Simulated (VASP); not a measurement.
Calculation: PBEsol GGA, VASP's PBE PAW potentials (set 64) (plane waves; VASP).

Input for VASP

KPOINTS:
```
Automatic mesh
0
Gamma
13 13 13
0 0 0
```

File POSCAR:
```
YN
1.0
  0.0000000000   2.3508739860   2.3508739860
  2.3508739860   0.0000000000   2.3508739860
  2.3508739860   2.3508739860   0.0000000000
Y N
1 1
Direct
  1.0000000000   1.0000000000   0.0000000000
  0.5000000000   0.5000000000   0.5000000000
```

INCAR:
```
! general
SYSTEM  = YN
PREC    = Accurate
ENCUT   = 620   ! plane-wave cut-off (eV)
LREAL   = .FALSE.   ! projection in real space or not
LASPH   = .TRUE.

! electronic loop
EDIFF   = 1E-6
NELM    = 100   ! most electronic steps
ALGO    = Normal   ! blocked Davidson
LMAXMIX = 4   ! l cut-off of mixed one-centre charges

! smearing
ISMEAR  = 1   ! Methfessel-Paxton
SIGMA   = 0.1

! functional
GGA     = PS   ! PBEsol

! ions
IBRION  = 2   ! conjugate gradients
NSW     = 40
ISIF    = 3   ! ions, shape and volume
EDIFFG  = -0.02
PSTRESS = 200

! output
LWAVE   = .FALSE.
LCHARG  = .FALSE.
```

POTCAR, in this order: Y_sv N (PBE.64 set). Program: vasp_std.

The resulting files:

**OSZICAR**
```
       N       E                     dE             d eps       ncg     rms          rms(c)
DAV:   1     0.651854831773E+02    0.65185E+02   -0.99031E+03  2016   0.156E+03
DAV:   2    -0.183860793063E+02   -0.83572E+02   -0.76589E+02  2580   0.292E+02
DAV:   3    -0.222445772664E+02   -0.38585E+01   -0.38250E+01  2708   0.567E+01
DAV:   4    -0.223486370609E+02   -0.10406E+00   -0.10398E+00  2504   0.876E+00
DAV:   5    -0.223515947903E+02   -0.29577E-02   -0.29575E-02  2744   0.120E+00    0.413E+01
DAV:   6    -0.191166562944E+02    0.32349E+01   -0.15223E+01  2456   0.320E+01    0.392E+01
DAV:   7    -0.189980882092E+02    0.11857E+00   -0.12035E+00  2544   0.846E+00    0.275E+01
DAV:   8    -0.189885179619E+02    0.95702E-02   -0.20404E-01  2584   0.441E+00    0.767E+00
DAV:   9    -0.189812700370E+02    0.72479E-02   -0.35683E-02  2584   0.156E+00    0.766E-01
DAV:  10    -0.189812325067E+02    0.37530E-04   -0.56925E-04  2460   0.257E-01    0.662E-01
DAV:  11    -0.189812515720E+02   -0.19065E-04   -0.10341E-03  2268   0.361E-01    0.954E-02
DAV:  12    -0.189812510233E+02    0.54865E-06   -0.75431E-05  2372   0.947E-02    0.116E-01
DAV:  13    -0.189812504276E+02    0.59571E-06   -0.55472E-06  2932   0.233E-02
   1 F= -.15737574E+02 E0= -.15737569E+02  d E =-.157376E+02
```

File OUTCAR:
```
------------------------ aborting loop because EDIFF is reached ----------------------------------------
  FORCE on cell =-STRESS in cart. coord.  units (eV):
  Direction    XX          YY          ZZ          XY          YZ          ZX
  --------------------------------------------------------------------------------------
  Total        3.2310417      3.2310417      3.2310417      0.0000000      0.0000000     -0.0000000
  in kB      199.2209914    199.2209914    199.2209914      0.0000000      0.0000000     -0.0000000
  external PRESSURE =      -0.7790086 kB  Pullay stress =     200.0000000 kB
  volume of cell :       25.98
      direct lattice vectors                 reciprocal lattice vectors
     0.000000000  2.350873986  2.350873986    -0.212686857  0.212686857  0.212686857
     2.350873986  0.000000000  2.350873986     0.212686857 -0.212686857  0.212686857
     2.350873986  2.350873986  0.000000000     0.212686857  0.212686857 -0.212686857
 POSITION                                       TOTAL-FORCE (eV/Angst)
 -----------------------------------------------------------------------------------
      0.00000      0.00000      0.00000         0.000000     -0.000000     -0.000000
      2.35087      2.35087      2.35087        -0.000000      0.000000      0.000000
 -----------------------------------------------------------------------------------
    total drift:                                0.000000      0.000000      0.000000
  FREE ENERGIE OF THE ION-ELECTRON SYSTEM (eV)
  ---------------------------------------------------
  free  energy   TOTEN  =       -18.9812504276 eV

  energy  without entropy=      -18.9812328196  energy(sigma->0) =      -18.98124456
  enthalpy is  TOTEN    =       -15.7375744860 eV   P V=        3.2436759416

 reached required accuracy - stopping structural energy minimisation
```
(Selected blocks of OUTCAR.)

The compound is YN in the rock salt structure. It was relaxed first under an external pressure of 20 GPa.
